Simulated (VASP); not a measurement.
PbSe in the CsCl-type structure (space group Pm-3m), a high-pressure form and not the rock-salt phase that is stable at ambient pressure: the formation energy from VASP (plane waves, PAW) at several levels of theory. The references are the elements' solids at the same level; no temperature or zero-point terms are added.   Spin-orbit coupling is left out, which shifts such energies by up to tenths of an eV for the heavy elements here.

| level | formation energy (eV/atom) |
|---|---|
| LDA | -0.322 |
| r2SCAN | -0.411 |

The cell of the LDA run:

```cif
data_PbSe
_chemical_formula_sum 'Pb1 Se1'
_space_group_name_H-M_alt 'P 1'
_space_group_IT_number 1
_cell_length_a 3.66432
_cell_length_b 3.66432
_cell_length_c 3.66432
_cell_angle_alpha 90.000
_cell_angle_beta 90.000
_cell_angle_gamma 90.000
loop_
_space_group_symop_operation_xyz
  'x, y, z'
loop_
_atom_site_label
_atom_site_type_symbol
_atom_site_fract_x
_atom_site_fract_y
_atom_site_fract_z
_atom_site_occupancy
Pb1 Pb 0.00000 0.00000 0.00000 1
Se1 Se 0.50000 0.50000 0.50000 1
```

Only levels that ran to the end are used. Left out are those held back, those with too coarse a band path, GW runs whose mesh misses a band edge, hybrids' fits of cells that aren't cubic and levels without matching references; a question may draw on a part of the rest.
